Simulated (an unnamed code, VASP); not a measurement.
TlZn2 in VASP and in the unnamed code

File INCAR:

```
SYSTEM = TlZn2
PREC = Accurate
ENCUT = 600
EDIFF = 1E-7
ISMEAR = 0
SIGMA = 0.1
LREAL = .False.
LASPH = .True.
NELM = 60
ALGO = Fast
ISIF = 3
LWAVE = .False.
LCHARG = .False.
GGA = PE
IBRION = 2
NSW = 90
EDIFFG = -0.04
```

KPOINTS

```
Automatic mesh
0
Gamma
  6 6 4
  0 0 0
```

File POSCAR:

```
TlZn2
1.0
    3.8573606778      0.0000000000      0.0000000000
   -1.9286803389      3.3405723385      0.0000000000
    0.0000000000      0.0000000000      4.1649243199
Zn Tl
2 1
Direct
    0.3333333333      0.6666666667      0.5000000000
    0.6666666667      0.3333333333      0.5000000000
    0.0000000000      0.0000000000      0.0000000000
```

Input for the unnamed code:

```yaml
crystal:
  lattice:
    - [3.8573606778, 0.0, 0.0]
    - [-1.9286803389, 3.3405723385, 0.0]
    - [0.0, 0.0, 4.1649243199]
  atoms:
    - { symbol: Zn, position: [0.3333333333, 0.6666666667, 0.5] }
    - { symbol: Zn, position: [0.6666666667, 0.3333333333, 0.5] }
    - { symbol: Tl, position: [0.0, 0.0, 0.0] }
basis:
  ecutwfc: 420
kpoints:
  mp_grid: { grid: [6, 6, 4] }
hamiltonian:
  xc: pbe
scf:
  occupations: { method: gaussian, width: 0.1 }
  lower_state_search: "off"
output:
  forces: true
  stress: true
  eigenvalues: true
relax:
  adjacent_minimum: "off"
  f_tol: 0.04
  max_steps: 70
  cell: { stress_tol: 0.4 }
```

Alike in both runs: task relaxation of cell and atoms; functional PBE; k mesh 6 × 6 × 4; occupations gaussian, width 0.1 eV; no spin polarisation.

|  | VASP | unnamed code |
| --- | --- | --- |
| version | VASP 6.6.1 | unnamed code |
| potentials or method | VASP PAW PBE potentials, release 64 (Zn, Tl_d) | scalar-relativistic, plane waves, PAW |
| plane-wave cutoff (eV) | 600 | 420 |
| valence electrons in the cell | 37 | 37 |

|  | VASP | unnamed code | unnamed code less VASP |
| --- | --- | --- | --- |
| gap on the k mesh at the Fermi level, each at its own relaxed structure (eV) | none | none | - |
| relaxed volume (Å³/atom) | 22.43 | 22.36 | -0.075 |
| relaxed cell length with the largest relative difference (Å) | 3.949 | 3.944 | -0.0049 |
| energy change over the relaxation (meV/atom) | -351 | -343 | +8.5 |

A gap of «none» marks a metal or a gap that the smearing closes.

Caveats: the k mesh is coarse (spacing up to 0.38 Å⁻¹), so the values aren't converged; the volume moved by over 15 % (VASP). The runs have no spin-orbit coupling, so splittings on Tl are missing.

Cost of the runs:

|  | VASP | unnamed code |
| --- | --- | --- |
| wall time | not given | 11 s |
| run on | 1 core | 1 thread |
| processor | Intel Xeon Platinum 8488C (Sapphire Rapids) | Intel Xeon 6975P-C (Granite Rapids) |
| launch command | `mpirun -np 1 vasp_std > vasp.out` | `dft run input.yaml --threads 1 --pin off --max-ram 2560MiB --backend cpu --events-out ev --progress --plain --runs-dir out` |

Each time is that of a single run on a host shared with other jobs, which can slow it. The unnamed code's time covers its whole relaxation, of 11 steps. The unnamed code was a development build. These times show the scale of the cost.
